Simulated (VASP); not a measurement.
# ZrAs in VASP: settings compared

ZrAs is run at these levels: PBE, PBE-based screened hybrid with 25 % exact exchange; tasks: single point.

Everything below comes from runs of VASP 6.6.1. Logs are shortened: lines on timing, memory, paths and dates and some standing lists are left out, and cuts for length are marked.

**1. The cell of the first run**

The structure is hexagonal, space group P6/mmm (No. 191). The conventional cell has a = 3.145 Å, b = 3.145 Å, c = 5.472 Å, α = 90.00°, β = 90.00°, γ = 120.00°. Zr (site symmetry 6/mmm) has 2 As at 2.74 Å and 6 Zr at 3.14 Å within 3.6 Å. As (site symmetry 6/mmm) has 2 Zr at 2.74 Å and 6 As at 3.14 Å within 3.6 Å.

**2. Single point, PBE**

Input file INCAR:

```
  ALGO = Normal
  EDIFF = 1E-6
  ENCUT = 500
  GGA = PE
  GGA_COMPAT = F
  ISIF = 2
  ISMEAR = -1
  LASPH = T
  LCHARG = F
  LREAL = F
  LWAVE = F
  NBANDS = 16
  NELM = 120
  PREC = Accurate
  SIGMA = 0.05
```

Input file KPOINTS:

```
k-points
0
Gamma
  10 10 5
```

Input file POSCAR:

```
ZrAs
1.0
    3.1446441576      0.0000000000      0.0000000000
   -1.5723220788      2.7233420827      0.0000000000
    0.0000000000      0.0000000000      5.4721549928
Zr As
1 1
Direct
    0.0000000000      0.0000000000      0.0000000000
    0.0000000000      0.0000000000      0.5000000000
```

Potentials or basis: VASP PAW PBE potentials, release 64 (Zr_sv, As).

Launch:

```sh
cat potpaw_PBE.64/Zr_sv/POTCAR potpaw_PBE.64/As/POTCAR > POTCAR
mpirun -np 1 vasp_std > vasp.out
```

OUTCAR:

```text
EDIFF = 1E-6
   ENCUT = 500
   GGA = PE
   ISIF = 2
   ISMEAR = -1
   LASPH = T
   LREAL = F
   NELM = 120
   PREC = Accurate

 ion  position               nearest neighbor table
   1  0.000  0.000  0.000-   2 2.74   2 2.74
   2  0.000  0.000  0.500-   1 2.74   1 2.74

  LATTYP: Found a hexagonal cell.
 ALAT       =     3.1446441576
 C/A-ratio  =     1.7401507829

  Lattice vectors:

 A1 = (   3.1446441576,   0.0000000000,   0.0000000000)
 A2 = (  -1.5723220788,   2.7233420827,   0.0000000000)
 A3 = (   0.0000000000,   0.0000000000,   5.4721549928)

Analysis of symmetry for initial positions (statically):
=====================================================================
 Subroutine PRICEL returns:
 Original cell was already a primitive cell.

 Routine SETGRP: Setting up the symmetry group for a
 hexagonal supercell.

 Subroutine GETGRP returns: Found 24 space group operations
 (whereof 24 operations were pure point group operations)
 out of a pool of 24 trial point group operations.

The static configuration has the point symmetry D_6h.

Analysis of symmetry for dynamics (positions and initial velocities):
=====================================================================
 Subroutine PRICEL returns:
 Original cell was already a primitive cell.

 Routine SETGRP: Setting up the symmetry group for a
 hexagonal supercell.

 Subroutine GETGRP returns: Found 24 space group operations
 (whereof 24 operations were pure point group operations)
 out of a pool of 24 trial point group operations.

The dynamic configuration has the point symmetry D_6h.

 Subroutine INISYM returns: Found 24 space group operations
 (whereof 24 operations are pure point group operations),
 and found     1 'primitive' translations

----------------------------------------------------------------------------------------

                                     Primitive cell

  volume of cell :      46.8632

[... 78 lines left out ...]
 SYSTEM =  unknown system
   PREC   = accura    normal or accurate (medium, high low for compatibility)
   ISTART =      0    job   : 0-new  1-cont  2-samecut
   ICHARG =      2    charge: 1-file 2-atom 10-const
   ISPIN  =      1    spin polarized calculation?
   LNONCOLLINEAR =      F non collinear calculations
   LSORBIT =      F    spin-orbit coupling
   LASPH  =      T    aspherical Exc in radial PAW
   ENCUT  =  500.0 eV  36.75 Ry    6.06 a.u.   5.73  5.73  9.98*2*pi/ulx,y,z
   NELM   =    120;   NELMIN=  2; NELMDL= -5     # of ELM steps
   EDIFF  = 0.1E-05   stopping-criterion for ELM
   LREAL  =      F    real-space projection
   EDIFFG = 0.1E-04   stopping-criterion for IOM
   NSW    =      0    number of steps for IOM
   IBRION =     -1    ionic relax: 0-MD 1-quasi-New 2-CG
   NFREE  =      0    steps in history (QN), initial steepest desc. (CG)
   ISIF   =      2    stress and relaxation
   ISYM   =      2    0-nonsym 1-usesym 2-fastsym
   POTIM  = 0.5000    time-step for ionic-motion
   TEBEG  =    0.0;   TEEND  =   0.0 temperature during run
   PSTRESS=    0.0 pullay stress
   NELECT =      17.0000    total number of electrons
   NUPDOWN=      -1.0000    fix difference up-down
   EMIN   =  10.00;   EMAX   =-10.00  energy-range for DOS
   EFERMI =   0.00;   METHOD = LEGACY
   ISMEAR =    -1;   SIGMA  =   0.05  broadening in eV -4-tet -1-fermi 0-gaus
   EFERMI_NEDOS =   21; number of points for ismear=-14 and -15
   IALGO  =     38    algorithm
   IMIX   =      4    mixing-type and parameters
     AMIX     =   0.40;   BMIX     =  1.00
     AMIX_MAG =   1.60;   BMIX_MAG =  1.00
  volume/ion in A,a.u.               =      23.43       158.12
  Fermi-wavevector in a.u.,A,eV,Ry     =   1.167563  2.206375 18.547518  1.363204
  Thomas-Fermi vector in A             =   2.304062
   LORBIT       =      0    0 simple, 1 ext, 2 COOP (PROOUT), +10 PAW based schemes
   GGA     = PE    functional components
   LHFCALC =     F    Hartree Fock is set to
   AEXX    =    0.0000 exact exchange contribution
   IVDW    =     0    specifies the selected vdW correction
   LEPSILON=     F    determine dielectric tensor
   LRPA    =     F    only Hartree local field effects (RPA)
 non-spin polarized calculation
  energy-cutoff  :      500.00
  volume of cell :       46.86
 maximum number of plane-waves:      1200
 NGX is ok and might be reduce to    24
   NGX = 11   NGY = 11   NGZ = 19

 number of electron      17.0000000 magnetization

 Free energy of the ion-electron system (eV)
  ---------------------------------------------------
  ext. energy  EPLUGINS =         0.00000000
  ---------------------------------------------------
  free energy    TOTEN  =       -12.79869893 eV

  energy without entropy =      -12.78001898  energy(sigma->0) =      -12.78935895

 E-fermi :   6.7384     XC(G=0): -10.3932

 val. band max:        6.7247948194   @ k =   0.3000   0.2000   0.0000
 cond. band min:       6.8100919383   @ k =   0.3000   0.3000   0.4000
 fundamental gap:      0.0852971189
 Fermi energy:         6.7383612917

 k-point     1 :       0.0000    0.0000    0.0000
  band No.  band energies     occupation
      1     -42.2589      2.00000
      2     -20.3852      2.00000
      3     -19.8184      2.00000
      4     -19.8184      2.00000
      5      -5.9072      2.00000
      6       3.1958      2.00000
[... 433 lines left out ...]
      3     -20.2518      2.00000
      4     -20.0652      2.00000
      5      -3.1247      2.00000
      6       2.2184      2.00000
[... 8 lines left out ...]
     15      14.9278      0.00000
     16      15.5195      0.00000

 [... further k-points ...]

------------------------ aborting loop because EDIFF is reached ----------------------------------------

  FORCE on cell =-STRESS in cart. coord.  units (eV):
  Direction    XX          YY          ZZ          XY          YZ          ZX
  --------------------------------------------------------------------------------------
  -------------------------------------------------------------------------------------
  Total       -0.6346948     -0.6346950     -1.2566177      0.0000000      0.0000000      0.0000000
  in kB      -21.6991847    -21.6991904    -42.9617185      0.0000000      0.0000000      0.0000000
  external PRESSURE =     -28.7866979 kB  Pullay stress =       0.0000000 kB

 VOLUME and BASIS-vectors are now :
 -----------------------------------------------------------------------------
  energy-cutoff  :      500.00
  volume of cell :       46.86
      direct lattice vectors                 reciprocal lattice vectors
     3.144644158  0.000000000  0.000000000     0.318001004  0.183597941  0.000000000
    -1.572322079  2.723342083  0.000000000     0.000000000  0.367195883  0.000000000
     0.000000000  0.000000000  5.472154993     0.000000000  0.000000000  0.182743362

 POSITION                                       TOTAL-FORCE (eV/Angst)
 -----------------------------------------------------------------------------------
      0.00000      0.00000      0.00000        -0.000000      0.000000      0.000000
      0.00000      0.00000      2.73608         0.000000      0.000000      0.000000
 -----------------------------------------------------------------------------------
    total drift:                                0.000000      0.000000     -0.000000

  FREE ENERGIE OF THE ION-ELECTRON SYSTEM (eV)
  ---------------------------------------------------
  free  energy   TOTEN  =       -12.7986989266 eV

  energy  without entropy=      -12.7800189807  energy(sigma->0) =      -12.78935895
```

stdout:

```text
POSCAR found type information on POSCAR ZrAs
 POSCAR found :  2 types and       2 ions
 scaLAPACK will be used
 LDA part: xc-table for (Slater+PW92), standard interpolation
 POSCAR, INCAR and KPOINTS ok, starting setup
 FFT: planning ... GRIDC
 FFT: planning ... GRID_SOFT
 FFT: planning ... GRID
 WAVECAR not read
 entering main loop
```

Run time: 8.2 s. Hardware: 1 thread of Intel Xeon 6975P-C (Granite Rapids), shared host; peak memory 0.17 GiB.

Results:

```
Free energy            : -12.7987 eV
Pressure               : -2.9 GPa
Band gap on the k mesh : zero (an odd number of electrons rules out a gap without spin polarisation)
```

Stress tensor (GPa, compression positive):
```
-2.17  0.00  0.00
 0.00 -2.17  0.00
 0.00  0.00 -4.30
```

**3. Single point, PBE**

This run uses another cell than the first one, of 23.88 Å³/atom.

Input file INCAR:

```
PREC = Accurate
ENCUT = 500
EDIFF = 1E-6
ISMEAR = -1
SIGMA = 0.05
LREAL = False
LASPH = True
NELM = 120
ALGO = Normal
ISIF = 2
LWAVE = False
LCHARG = False
GGA = PE
NBANDS = 16
GGA_COMPAT = False
```

Input file KPOINTS:

```
Automatic mesh
0
Gamma
  10 10 5
```

Input file POSCAR:

```
ZrAs
1.0
    3.1646742782      0.0000000000      0.0000000000
   -1.5823371391      2.7406886783      0.0000000000
    0.0000000000      0.0000000000      5.5070104229
Zr As
1 1
Direct
    0.0000000000      0.0000000000      0.0000000000
    0.0000000000      0.0000000000      0.5000000000
```

Potentials or basis: VASP PAW PBE potentials, release 64 (Zr_sv, As).

Launch:

```sh
cat potpaw_PBE.64/Zr_sv/POTCAR potpaw_PBE.64/As/POTCAR > POTCAR
mpirun -np 1 vasp_std > vasp.out
```

Wall time 8.4 s (1 thread of Intel Xeon 6975P-C (Granite Rapids), shared host); peak memory 0.17 GiB.

It converged, with:

```
Free energy            : -12.7790 eV
Pressure               : -4.2 GPa
Band gap on the k mesh : zero (an odd number of electrons rules out a gap without spin polarisation)
```

Stress tensor (GPa, compression positive):
```
-3.24  0.00  0.00
 0.00 -3.24  0.00
 0.00  0.00 -6.04
```

Levels at points of the mesh, in eV from the Fermi level:
| k point | band 6 | band 7 | band 8 | band 9 | band 10 | band 11 |
| --- | --- | --- | --- | --- | --- | --- |
| (0.00, 0.00, 0.00) | -3.50 | -3.46 | 1.10 | 1.10 | 1.81 | 3.33 |
| (0.50, 0.00, 0.00) | -4.59 | -2.09 | -1.34 | -0.77 | 1.63 | 2.41 |

Caveat: the cell stands under tension.

**4. Single point, PBE (atoms moved at random)**

Input file INCAR:

```
  PREC = Accurate
  ENCUT = 500
  EDIFF = 1E-6
  ISMEAR = -1
  SIGMA = 0.05
  LREAL = False
  LASPH = True
  NELM = 120
  ALGO = Normal
  ISIF = 2
  LWAVE = False
  LCHARG = True
  GGA = PE
  LELF = True
  LVHAR = True
  NBANDS = 16
  GGA_COMPAT = False
```

Input file KPOINTS:

```
regular mesh
0
Gamma
  10 10 5
```

Input file POSCAR:

```
ZrAs
1.0
    3.1038000000      0.0000000000      0.0000000000
   -1.5519000000      2.6879700000      0.0000000000
    0.0000000000      0.0000000000      5.4010800000
Zr As
1 1
Direct
   -0.0120360000      0.0014130000      0.0016680000
    0.0148240000      0.0216590000      0.4975630000
```

Launch:

```sh
cat potpaw_PBE.64/Zr_sv/POTCAR potpaw_PBE.64/As/POTCAR > POTCAR
mpirun -np 1 vasp_std > vasp.out
```

Wall time 41 s (1 thread of Intel Xeon 6975P-C (Granite Rapids), shared host); peak memory 0.3 GiB.

It converged, with:

```yaml
Free_energy: -12.8152 eV
Pressure: 0.1 GPa
Largest_force: 0.229 eV/Å
Band_gap_on_the_k_mesh: zero (an odd number of electrons rules out a gap without spin polarisation)
```

Forces on the atoms (eV/Å):
```
Zr  -0.056 -0.060 -0.213
As   0.056  0.060  0.213
```

Stress tensor (GPa, compression positive):
```
 0.29  0.01  0.07
 0.01  0.29  0.07
 0.07  0.07 -0.36
```

Levels at points of the mesh, in eV from the Fermi level:
```csv
k point,band 7,band 8,band 9,band 10,band 11,band 12
"(0.00, 0.00, 0.00)",-3.50,1.15,1.15,1.94,3.55,3.55
"(0.50, 0.00, 0.00)",-2.22,-1.58,-0.65,1.75,2.55,3.27
"(0.00, 0.50, 0.00)",-2.22,-1.56,-0.68,1.75,2.55,3.27
"(0.50, 0.50, 0.00)",-2.23,-1.52,-0.72,1.75,2.56,3.28
```

Caveat: the cell differs from its parent crystal (atoms moved at random).

**5. Single point, PBE-based screened hybrid with 25 % exact exchange**

This run uses another cell than the first one, of 23.09 Å³/atom.

Input file POSCAR:

```
ZrAs
1.0
    3.1797764369      0.0000000000      0.0000000000
   -1.5898882185      2.7537671727      0.0000000000
    0.0000000000      0.0000000000      5.2749836104
Zr As
1 1
Direct
    0.0000000000      0.0000000000      0.0000000000
    0.0000000000      0.0000000000      0.5000000000
```

Input file INCAR.step1:

```
SYSTEM = ZrAs
ALGO = Normal
EDIFF = 1E-5
ENCUT = 520
GGA = PE
ISIF = 2
ISMEAR = -1
LASPH = .TRUE.
LCHARG = .FALSE.
LREAL = .FALSE.
LWAVE = .TRUE.
NBANDS = 16
NELM = 60
PREC = Accurate
SIGMA = 0.05
```

Input file INCAR.step2:

```
SYSTEM = ZrAs
AEXX = 0.25
ALGO = Normal
EDIFF = 1E-6
ENCUT = 520
GGA = PE
HFSCREEN = 0.3
ISIF = 2
ISMEAR = -1
ISTART = 1
LASPH = .TRUE.
LCHARG = .FALSE.
LHFCALC = .TRUE.
LREAL = .FALSE.
LWAVE = .FALSE.
NBANDS = 16
NELM = 60
PREC = Accurate
PRECFOCK = Normal
SIGMA = 0.05
```

Input file KPOINTS:

```
k-points
0
G
  5 5 3
  0 0 0
```

Launch:

```sh
cat potpaw_PBE.64/Zr_sv/POTCAR potpaw_PBE.64/As/POTCAR > POTCAR
cp INCAR.step1 INCAR
mpirun -np 1 vasp_std > vasp.out
cp INCAR.step2 INCAR
mpirun -np 1 vasp_std > vasp.out
```

It took 8.2 min on 1 thread of Intel Xeon Platinum 8259CL at 2.50GHz (Skylake/Cascade Lake), shared host; peak memory 0.27 GiB.

Results (log left out):

| Property | Result |
| --- | --- |
| Free energy | -14.3965 eV |
| Pressure | -0.2 GPa |
| Band gap on the k mesh | zero (an odd number of electrons rules out a gap without spin polarisation) |

Stress tensor (GPa, compression positive):
```
-0.09  0.00  0.00
 0.00 -0.09  0.00
 0.00  0.00 -0.29
```

Levels at points of the mesh, in eV from the Fermi level:
```csv
k point,band 6,band 7,band 8,band 9,band 10,band 11
"(0.00, 0.00, 0.00)",-3.80,-3.76,1.53,1.53,2.86,3.96
```

Caveat: the k points lie up to 0.46 Å⁻¹ apart, too coarse for converged energies and pressures of a metal; the PAW data sets were made with another functional, which shifts forces and pressure a little.

**6. Overview**

| level | cell | k mesh | cutoff (eV) | grid for exact exchange (PRECFOCK) | share of exact exchange | screening parameter | gap on the mesh (eV) | pressure (GPa) |
| --- | --- | --- | --- | --- | --- | --- | --- | --- |
| PBE | a = 3.145, b = 3.145, c = 5.472 Å, angles 90.0, 90.0, 120.0°, 2 atoms, atomic positions A | 10 × 10 × 5 | 500 | - | - | - | none | -2.9 |
| PBE | a = 3.165, b = 3.165, c = 5.507 Å, angles 90.0, 90.0, 120.0°, 2 atoms, atomic positions A | 10 × 10 × 5 | 500 | - | - | - | none | -4.2 |
| PBE | a = 3.104, b = 3.104, c = 5.401 Å, angles 90.0, 90.0, 120.0°, 2 atoms, atomic positions B | 10 × 10 × 5 | 500 | - | - | - | none | 0.1 |
| PBE-based screened hybrid with 25 % exact exchange | a = 3.180, b = 3.180, c = 5.275 Å, angles 90.0, 90.0, 120.0°, 2 atoms, atomic positions A | 5 × 5 × 3 | 520 | Normal | 0.25 | 0.3 1/Å | none | -0.2 |

Alike in all rows: task single point; potentials or basis VASP PAW PBE potentials, release 64 (Zr_sv, As); no spin polarisation; smearing fermi-dirac 0.05 eV.

Caveats: some runs use coarse meshes; the cell stands under tension (at least some runs); the PAW data sets were made with another functional, which shifts forces and pressure a little (at least some runs).

Absolute energies hang on the potentials; compare differences alone.
